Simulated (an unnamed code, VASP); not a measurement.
**SiTe2: VASP beside the unnamed code**

Aim: how closely do two programs agree when they are given the same cell, functional and k mesh? The cell is taken from a series of runs on this material, whose earlier steps may have relaxed, scaled, displaced or heated it; both programs get it as it stands.

Main program and level: unnamed code; plane waves, with VASP 6.6.1 beside it; PBE.

## 1. Set-up

The cell holds 3 atoms: 1 Si and 2 Te. Its edges and angles: a = 3.614 Å, b = 3.587 Å, c = 31.000 Å, α = 90.0°, β = 90.0°, γ = 120.2°. Vacuum lies along c.

Coordinates:

```cif
data_structure
_symmetry_space_group_name_H-M 'P 1'
_symmetry_Int_Tables_number 1
_cell_length_a 3.6138
_cell_length_b 3.5870
_cell_length_c 31.0000
_cell_angle_alpha 90.000
_cell_angle_beta 90.000
_cell_angle_gamma 120.247
_cell_volume 347.14
loop_
_atom_site_label
_atom_site_type_symbol
_atom_site_fract_x
_atom_site_fract_y
_atom_site_fract_z
_atom_site_occupancy
Si1 Si 0.33194 0.66388 0.32258 1
Te2 Te 0.66736 0.33473 0.38379 1
Te3 Te 0.66736 0.33473 0.26137 1
```

## 2. VASP: zone-centre phonons, PBE

Second derivatives magnify differences that forces hide, and they need a tight electronic threshold.

Lines of VASP's logs that name or quote its potential files are left out.

File INCAR:

```
SYSTEM = SiTe2
PREC = Accurate
ENCUT = 500
EDIFF = 1E-08
NELM = 120
ISMEAR = 1
SIGMA = 0.2
LREAL = .FALSE.
ALGO = Normal
GGA = PE
NBANDS = 14
LORBIT = 11
LWAVE = .FALSE.
LCHARG = .FALSE.
ISIF = 2
IBRION = 8
LASPH = .TRUE.
GGA_COMPAT = .FALSE.
NELMDL = -8
KPAR = 2
```

File POSCAR:

```
SiTe2
1.0
    3.6138216524      0.0000000000      0.0000000000
   -1.8069108262      3.0986746096      0.0000000000
    0.0000000000      0.0000000000     31.0000000000
Si Te
1 2
Direct
    0.3319411298      0.6638822596      0.3225806452
    0.6673627684      0.3347255369      0.3837934798
    0.6673627684      0.3347255369      0.2613678106
```

File KPOINTS:

```
Automatic mesh
0
Gamma
15 15 1
0 0 0
```

The projector-augmented-wave data sets are Si and Te (PBE family, release 64).

Started as:

```console
> mpirun -np 2 vasp_std
```

Numbers of over 12 decimals in the logs are rounded to 6 here.

Output:

```text
[banner, memory and clock lines left out]
running    2 mpi-ranks, on    1 nodes
 distrk:  each k-point on    1 cores,    2 groups
 distr:  one band on    1 cores,    1 groups

 POSCAR found type information on POSCAR SiTe
 POSCAR found :  2 types and       3 ions
 LDA part: xc-table for (Slater+PW92), standard interpolation
 POSCAR, INCAR and KPOINTS ok, starting setup
 FFT: planning ... GRIDC
 FFT: planning ... GRID_SOFT
 FFT: planning ... GRID
 WAVECAR not read
 entering main loop
       N       E                     dE             d eps       ncg     rms          rms(c)
DAV:   1     0.102395017192E+03    0.10240E+03   -0.42888E+03  1792   0.737E+02
DAV:   2    -0.966935155864E+00   -0.10336E+03   -0.95286E+02  2988   0.121E+02
DAV:   3    -0.106319283735E+02   -0.96650E+01   -0.95296E+01  2370   0.469E+01
DAV:   4    -0.109005953619E+02   -0.26867E+00   -0.26818E+00  2364   0.977E+00
DAV:   5    -0.109103667197E+02   -0.97714E-02   -0.97706E-02  2856   0.198E+00
DAV:   6    -0.109104986232E+02   -0.13190E-03   -0.13190E-03  2522   0.189E-01
DAV:   7    -0.109105037447E+02   -0.51215E-05   -0.51216E-05  2898   0.349E-02
DAV:   8    -0.109105038648E+02   -0.12010E-06   -0.12021E-06  2612   0.393E-03    0.845E+00
DAV:   9    -0.108320475908E+02    0.78456E-01   -0.97428E-02  2260   0.230E+00    0.468E+00
DAV:  10    -0.108212738100E+02    0.10774E-01   -0.45116E-02  2452   0.121E+00    0.658E-01
DAV:  11    -0.108209570486E+02    0.31676E-03   -0.35201E-03  2424   0.375E-01    0.289E-01
DAV:  12    -0.108206041201E+02    0.35293E-03   -0.58256E-04  2460   0.142E-01    0.997E-02
DAV:  13    -0.108205174919E+02    0.86628E-04   -0.85129E-05  2474   0.549E-02    0.196E-02
DAV:  14    -0.108205199216E+02   -0.24297E-05   -0.41730E-05  2380   0.299E-02    0.240E-02
[...]
DAV:  21    -0.108208160628E+02   -0.46984E-05   -0.77492E-08  2178   0.846E-04    0.311E-04
DAV:  22    -0.108208184381E+02   -0.23752E-05   -0.56076E-08  2256   0.695E-04    0.315E-04
DAV:  23    -0.108208202254E+02   -0.17873E-05   -0.29180E-08  2072   0.460E-04    0.215E-04
DAV:  24    -0.108208204797E+02   -0.25435E-06   -0.77484E-11  1744   0.915E-05    0.820E-05
DAV:  25    -0.108208209054E+02   -0.42570E-06   -0.37796E-09  1600   0.179E-04    0.111E-04
DAV:  26    -0.108208209357E+02   -0.30304E-07    0.45401E-10  1716   0.501E-05    0.601E-05
DAV:  27    -0.108208209701E+02   -0.34333E-07    0.48574E-10  1368   0.381E-05    0.138E-05
DAV:  28    -0.108208209741E+02   -0.39789E-08    0.59629E-10  1592   0.158E-05
   1 F= -.10820821E+02 E0= -.10820924E+02  d E =0.308638E-03
 Linear response reoptimize wavefunctions to high precision
DAV:   1    -0.108208209755E+02   -0.14054E-08    0.60483E-10  1506   0.826E-06
DAV:   2    -0.108208209754E+02    0.86402E-11    0.61231E-10  1652   0.372E-06
 Linear response DOF=           6
 Linear response progress:
  Degree of freedom:   1/  6
       N       E                     dE             d eps       ncg     rms          rms(c)
RMM:   1    -0.162766699320E-01   -0.16277E-01    0.53982E-03  7290   0.728E-01
RMM:   2    -0.147319617848E-01    0.15447E-02   -0.10179E-03  5039   0.176E-01    0.653E-02
RMM:   3    -0.147265079153E-01    0.54539E-05   -0.45642E-05  5014   0.417E-02    0.372E-02
RMM:   4    -0.147434954538E-01   -0.16988E-04   -0.16549E-05  5128   0.250E-02    0.451E-03
RMM:   5    -0.147361036652E-01    0.73918E-05   -0.93545E-07  5408   0.649E-03    0.174E-03
RMM:   6    -0.147310040314E-01    0.50996E-05   -0.80439E-08  5491   0.159E-03    0.586E-04
RMM:   7    -0.147312705788E-01   -0.26655E-06   -0.10022E-08  5472   0.582E-04    0.136E-04
RMM:   8    -0.147318909191E-01   -0.62034E-06   -0.61471E-09  5628   0.190E-04    0.337E-05
RMM:   9    -0.147317819102E-01    0.10901E-06   -0.19826E-09  5635   0.665E-05    0.136E-05
RMM:  10    -0.147317412245E-01    0.40686E-07    0.35452E-10  5827   0.197E-05    0.282E-06
RMM:  11    -0.147317463563E-01   -0.51318E-08   -0.63548E-10  5531   0.948E-06    0.615E-07
 first order change of Fermi-energy  -0.39382E-05
 force on displaced ion       1 direction 1 :  -2.076   0.003   0.000
 Linear response progress:
  Degree of freedom:   2/  6
       N       E                     dE             d eps       ncg     rms          rms(c)
RMM:   1    -0.162445959926E-01   -0.16245E-01    0.35335E-03  4128   0.722E-01
RMM:   2    -0.145956606849E-01    0.16489E-02   -0.10204E-03  2854   0.176E-01    0.634E-02
RMM:   3    -0.145845483415E-01    0.11112E-04   -0.44660E-05  2831   0.413E-02    0.362E-02
RMM:   4    -0.145927031168E-01   -0.81548E-05   -0.15377E-05  2938   0.243E-02    0.436E-03
RMM:   5    -0.145860962583E-01    0.66069E-05   -0.86984E-07  3109   0.614E-03    0.171E-03
RMM:   6    -0.145809677193E-01    0.51285E-05   -0.82611E-08  3082   0.162E-03    0.536E-04
RMM:   7    -0.145811199163E-01   -0.15220E-06   -0.84002E-09  3141   0.555E-04    0.139E-04
RMM:   8    -0.145817598428E-01   -0.63993E-06   -0.26728E-09  3129   0.195E-04    0.387E-05
RMM:   9    -0.145816992996E-01    0.60543E-07    0.12456E-09  3184   0.617E-05    0.133E-05
RMM:  10    -0.145816181248E-01    0.81175E-07   -0.81296E-11  3211   0.231E-05    0.395E-06
RMM:  11    -0.145816277276E-01   -0.96028E-08   -0.16676E-09  3285   0.927E-06    0.204E-06
 first order change of Fermi-energy  -0.40006E-01
 force on displaced ion       1 direction 2 :  -0.000  -2.179   0.000
 Linear response progress:
  Degree of freedom:   3/  6
       N       E                     dE             d eps       ncg     rms          rms(c)
RMM:   1    -0.346120970183E-01   -0.34612E-01    0.48830E-02  4523   0.936E-01
RMM:   2    -0.321259359553E-01    0.24862E-02   -0.22156E-03  2905   0.280E-01    0.160E-01
RMM:   3    -0.321640484251E-01   -0.38112E-04   -0.16549E-04  2909   0.749E-02    0.768E-02
RMM:   4    -0.322247686342E-01   -0.60720E-04   -0.41802E-05  3175   0.297E-02    0.279E-02
RMM:   5    -0.322005192855E-01    0.24249E-04   -0.15246E-05  3078   0.157E-02    0.105E-02
RMM:   6    -0.322095844421E-01   -0.90652E-05   -0.14274E-06  3099   0.784E-03    0.453E-03
RMM:   7    -0.322068655079E-01    0.27189E-05   -0.18937E-07  3177   0.211E-03    0.580E-04
RMM:   8    -0.322086840012E-01   -0.18185E-05   -0.57062E-08  3219   0.969E-04    0.255E-04
RMM:   9    -0.322090317080E-01   -0.34771E-06   -0.26690E-09  3277   0.432E-04    0.154E-04
RMM:  10    -0.322085301059E-01    0.50160E-06   -0.92683E-10  3134   0.434E-04    0.742E-05
RMM:  11    -0.322085755190E-01   -0.45413E-07   -0.75800E-09  3355   0.330E-04    0.495E-05
RMM:  12    -0.322085684266E-01    0.70924E-08   -0.48691E-08  3350   0.266E-04    0.286E-05
 first order change of Fermi-energy  -0.50456E-04
 force on displaced ion       1 direction 3 :  -0.000  -0.001  -2.090
 Linear response progress:
  Degree of freedom:   4/  6
       N       E                     dE             d eps       ncg     rms          rms(c)
RMM:   1    -0.380850001152E-01   -0.38085E-01    0.27926E-02  7443   0.973E-01
RMM:   2    -0.376630876064E-01    0.42191E-03   -0.16467E-03  5119   0.256E-01    0.453E-02
RMM:   3    -0.376835001868E-01   -0.20413E-04   -0.93407E-05  5129   0.584E-02    0.343E-02
RMM:   4    -0.376831522998E-01    0.34789E-06   -0.84642E-06  5427   0.187E-02    0.196E-02
RMM:   5    -0.376879976270E-01   -0.48453E-05   -0.28886E-06  5220   0.113E-02    0.216E-03
RMM:   6    -0.376840613323E-01    0.39363E-05   -0.30637E-07  5629   0.286E-03    0.916E-04
RMM:   7    -0.376821733087E-01    0.18880E-05    0.67764E-08  5540   0.785E-04    0.546E-04
RMM:   8    -0.376810207355E-01    0.11526E-05   -0.29896E-08  5540   0.377E-04    0.184E-04
RMM:   9    -0.376812581837E-01   -0.23745E-06    0.12326E-09  5805   0.132E-04    0.528E-05
RMM:  10    -0.376813812244E-01   -0.12304E-06    0.13297E-08  5919   0.457E-05    0.170E-05
RMM:  11    -0.376814041907E-01   -0.22966E-07    0.14661E-08  5769   0.189E-05    0.311E-06
RMM:  12    -0.376814079872E-01   -0.37965E-08    0.28137E-10  5968   0.620E-06    0.877E-07
 first order change of Fermi-energy  -0.10635E-03
 force on displaced ion       2 direction 1 :  -1.127  -0.006   0.004
 Linear response progress:
  Degree of freedom:   5/  6
       N       E                     dE             d eps       ncg     rms          rms(c)
RMM:   1    -0.377535371684E-01   -0.37754E-01    0.27037E-02  4247   0.966E-01
RMM:   2    -0.373290341993E-01    0.42450E-03   -0.15997E-03  2905   0.252E-01    0.439E-02
RMM:   3    -0.373454746680E-01   -0.16440E-04   -0.86024E-05  2888   0.575E-02    0.331E-02
RMM:   4    -0.373423599523E-01    0.31147E-05   -0.80040E-06  3081   0.183E-02    0.194E-02
RMM:   5    -0.373419969133E-01    0.36304E-06   -0.28340E-06  2971   0.113E-02    0.199E-03
RMM:   6    -0.373372572645E-01    0.47396E-05   -0.16632E-07  3193   0.284E-03    0.809E-04
RMM:   7    -0.373338693603E-01    0.33879E-05    0.47106E-09  3149   0.804E-04    0.242E-04
RMM:   8    -0.373337472143E-01    0.12215E-06   -0.24427E-08  3225   0.238E-04    0.178E-04
RMM:   9    -0.373338787576E-01   -0.13154E-06    0.12092E-08  3184   0.992E-05    0.793E-05
RMM:  10    -0.373340725431E-01   -0.19379E-06    0.31141E-09  3184   0.484E-05    0.168E-05
RMM:  11    -0.373340831026E-01   -0.10559E-07    0.14159E-08  3306   0.182E-05    0.300E-06
RMM:  12    -0.373340934060E-01   -0.10303E-07    0.56479E-09  3344   0.757E-06    0.150E-06
RMM:  13    -0.373340954066E-01   -0.20006E-08    0.14494E-09  2895   0.446E-06    0.704E-07
 first order change of Fermi-energy   0.19593E-01
 force on displaced ion       2 direction 2 :   0.000  -1.153   0.072
 Linear response progress:
  Degree of freedom:   6/  6
       N       E                     dE             d eps       ncg     rms          rms(c)
RMM:   1    -0.838616664798E-01   -0.83862E-01    0.56762E-02  4165   0.108E+00
RMM:   2    -0.829342219886E-01    0.92744E-03   -0.26791E-03  2903   0.308E-01    0.866E-02
RMM:   3    -0.829082220589E-01    0.26000E-04   -0.20742E-04  2975   0.826E-02    0.633E-02
RMM:   4    -0.828838832237E-01    0.24339E-04   -0.47495E-05  3108   0.341E-02    0.281E-02
RMM:   5    -0.828733655503E-01    0.10518E-04   -0.16230E-05  3155   0.177E-02    0.122E-02
RMM:   6    -0.828700309841E-01    0.33346E-05   -0.33178E-06  3085   0.721E-03    0.859E-03
RMM:   7    -0.828741638141E-01   -0.41328E-05   -0.42973E-07  3149   0.341E-03    0.123E-03
RMM:   8    -0.828741006403E-01    0.63174E-07   -0.26621E-08  3165   0.976E-04    0.626E-04
RMM:   9    -0.828752404091E-01   -0.11398E-05   -0.28294E-08  3288   0.670E-04    0.330E-04
RMM:  10    -0.828758222916E-01   -0.58188E-06   -0.63932E-09  3339   0.269E-04    0.197E-04
RMM:  11    -0.828778819049E-01   -0.20596E-05   -0.63664E-08  3244   0.664E-04    0.172E-04
RMM:  12    -0.828779245344E-01   -0.42629E-07   -0.14458E-08  3389   0.132E-04    0.129E-04
RMM:  13    -0.828783665862E-01   -0.44205E-06   -0.35673E-08  3366   0.231E-04    0.395E-05
RMM:  14    -0.828785149564E-01   -0.14837E-06   -0.67407E-08  3549   0.131E-04    0.325E-05
RMM:  15    -0.828784973063E-01    0.17650E-07   -0.14772E-08  3484   0.129E-04    0.239E-05
RMM:  16    -0.828785248392E-01   -0.27533E-07   -0.92094E-09  3517   0.312E-05    0.120E-05
RMM:  17    -0.828785619410E-01   -0.37102E-07    0.30663E-09  3489   0.378E-05    0.457E-06
RMM:  18    -0.828785704818E-01   -0.85407E-08   -0.35076E-10  3291   0.137E-05    0.278E-06
 first order change of Fermi-energy   0.70229E+00
 force on displaced ion       2 direction 3 :  -0.000   0.083  -3.660
 Linear response finished
```

From OUTCAR (step 2):

```text
ion  position               nearest neighbor table
   1  0.332  0.664  0.323-   2 2.81   3 2.81   2 2.81   3 2.81   2 2.81   3 2.81
   2  0.667  0.335  0.384-   1 2.81   1 2.81   1 2.81
   3  0.667  0.335  0.261-   1 2.81   1 2.81   1 2.81

  LATTYP: Found a base centered orthorhombic cell.
 ALAT       =     3.6138216524
 B/A-ratio  =     1.7149017897
 C/A-ratio  =     8.5781765072

 Subroutine GETGRP returns: Found  4 space group operations
 (whereof  2 operations were pure point group operations)

The static configuration has the point symmetry C_1h.
 The point group associated with its full space group is C_2v.

 Found     64 irreducible k-points:

   k-points           NKPTS =     64   k-points in BZ     NKDIM =     64   number of bands    NBANDS=     14

   dimension x,y,z NGX =    28 NGY =   28 NGZ =  240
   dimension x,y,z NGXF=    56 NGYF=   56 NGZF=  480

   ENCUT  =  500.0 eV  36.75 Ry    6.06 a.u.   6.59  6.54 56.52*2*pi/ulx,y,z

   NELECT =      16.0000    total number of electrons

 k-points in reciprocal lattice and weights: Automatic mesh
   0.00000000  0.00000000  0.00000000       0.004
   0.06666667  0.00000000  0.00000000       0.018
   0.13333333  0.00000000  0.00000000       0.018
   0.20000000 -0.00000000  0.00000000       0.018
   0.26666667  0.00000000  0.00000000       0.018
   0.33333333  0.00000000  0.00000000       0.018
   0.40000000  0.00000000  0.00000000       0.018
   0.46666667  0.00000000  0.00000000       0.018
   0.00000000  0.06666667  0.00000000       0.009
[...]
0.00000000  0.46666667  0.00000000       0.009
   0.06666667  0.46666667  0.00000000       0.009

 average (electrostatic) potential at core
       1 -92.1051       2 -96.6876       3 -96.6876

  Total       -0.2583989     -0.2992137      0.0197308      0.0000000      0.0000000      0.0000000
  in kB       -1.1926055     -1.3809808      0.0910647      0.0000000      0.0000000      0.0000000
  external PRESSURE =      -0.8275072 kB  Pullay stress =       0.0000000 kB

  energy-cutoff  :      500.00
  volume of cell :      347.14
      direct lattice vectors                 reciprocal lattice vectors
     3.613821652  0.000000000  0.000000000     0.276715371  0.161359311  0.000000000
    -1.806910826  3.098674610  0.000000000     0.000000000  0.322718622  0.000000000
     0.000000000  0.000000000 31.000000000     0.000000000  0.000000000  0.032258065

 POSITION                                       TOTAL-FORCE (eV/Angst)
 -----------------------------------------------------------------------------------
      0.00000      2.05716     10.00000         0.000000      0.000407      0.000000
      1.80691      1.03721     11.89760        -0.000000     -0.000204      0.006573
      1.80691      1.03721      8.10240        -0.000000     -0.000204     -0.006573
 -----------------------------------------------------------------------------------
    total drift:                                0.000000     -0.000089      0.000004

 Eigenvectors and eigenvalues of the dynamical matrix
 ----------------------------------------------------

   1 f  =    4.596282 THz    28.879290 2PiTHz  153.315457 cm-1    19.008685 meV
             X         Y         Z           dx          dy          dz
      0.000000  2.057155 10.000000    -0.000000    0.945016   -0.000000
      1.806911  1.037206 11.897598     0.000000   -0.221656    0.065884
      1.806911  1.037206  8.102402     0.000000   -0.221656   -0.065884

   2 f  =    4.493880 THz    28.235880 2PiTHz  149.899697 cm-1    18.585185 meV
             X         Y         Z           dx          dy          dz
      0.000000  2.057155 10.000000     0.000000   -0.000000   -0.949074
      1.806911  1.037206 11.897598    -0.000000   -0.003335    0.222751
      1.806911  1.037206  8.102402    -0.000000    0.003335    0.222751

   3 f  =    4.479210 THz    28.143709 2PiTHz  149.410375 cm-1    18.524517 meV
             X         Y         Z           dx          dy          dz
      0.000000  2.057155 10.000000    -0.948974   -0.000000   -0.000000
      1.806911  1.037206 11.897598     0.222989    0.000000    0.000000
      1.806911  1.037206  8.102402     0.222989    0.000000    0.000000

   4 f  =    3.455106 THz    21.709073 2PiTHz  115.249941 cm-1    14.289165 meV
             X         Y         Z           dx          dy          dz
      0.000000  2.057155 10.000000    -0.000000   -0.088516    0.000000
      1.806911  1.037206 11.897598     0.000000    0.020571    0.704031
      1.806911  1.037206  8.102402    -0.000000    0.020571   -0.704031

   5 f  =    1.526923 THz     9.593940 2PiTHz   50.932670 cm-1     6.314843 meV
             X         Y         Z           dx          dy          dz
      0.000000  2.057155 10.000000     0.000000    0.000000   -0.004226
      1.806911  1.037206 11.897598    -0.000000    0.707099    0.001586
      1.806911  1.037206  8.102402     0.000000   -0.707099    0.001586

   6 f  =    1.524366 THz     9.577877 2PiTHz   50.847390 cm-1     6.304270 meV
             X         Y         Z           dx          dy          dz
      0.000000  2.057155 10.000000    -0.000000   -0.000000   -0.000000
      1.806911  1.037206 11.897598     0.707107    0.000000    0.000000
      1.806911  1.037206  8.102402    -0.707107   -0.000000    0.000000

   7 f/i=    0.000901 THz     0.005659 2PiTHz    0.030043 cm-1     0.003725 meV
             X         Y         Z           dx          dy          dz
      0.000000  2.057155 10.000000     0.000000   -0.314816   -0.000000
      1.806911  1.037206 11.897598     0.000000   -0.671152   -0.000180
      1.806911  1.037206  8.102402     0.000000   -0.671152    0.000180

   8 f/i=    0.001423 THz     0.008941 2PiTHz    0.047465 cm-1     0.005885 meV
             X         Y         Z           dx          dy          dz
      0.000000  2.057155 10.000000    -0.000000   -0.000000    0.315024
      1.806911  1.037206 11.897598    -0.000000   -0.000564    0.671103
      1.806911  1.037206  8.102402    -0.000000    0.000564    0.671103

   9 f/i=    0.002307 THz     0.014493 2PiTHz    0.076940 cm-1     0.009539 meV
             X         Y         Z           dx          dy          dz
      0.000000  2.057155 10.000000     0.315354    0.000000    0.000000
      1.806911  1.037206 11.897598     0.671026    0.000000    0.000000
      1.806911  1.037206  8.102402     0.671026    0.000000    0.000000

 ELASTIC MODULI CONTR FROM IONIC RELAXATION (kBar)
 Direction    XX          YY          ZZ          XY          YZ          ZX
 --------------------------------------------------------------------------------
 XX         -22.5096     -8.2440    -56.3093     -0.0000     -0.0000     -0.0000
 YY          -8.2440    -40.2702    -70.6134     -0.0000     -0.0000     -0.0000
 ZZ         -56.3093    -70.6134   -207.9484     -0.0000     -0.0000     -0.0000
 XY          -0.0000     -0.0000     -0.0000    -23.6960      0.0000      0.0000
 YZ          -0.0000     -0.0000     -0.0000      0.0000     -0.1563      0.0000
 ZX          -0.0000     -0.0000     -0.0000      0.0000      0.0000    -70.9519
 --------------------------------------------------------------------------------
```

(Continued in part 2 of 2.)

[Lines on the potential files, build, host, timing and source positions are cut from VASP's logs without a mark.]

[Logs are printed without paths, hosts, clocks, repeated set-up lines and the standing remarks that a program may print on its own settings, such as how far it seeks lower states.]

[Hosts, paths, dates, database ids (printed as entryN), source tags and the programs' standing remarks are cut or masked in the printed files.]

[VASP runs that did not converge can be left out without a line of their own.]
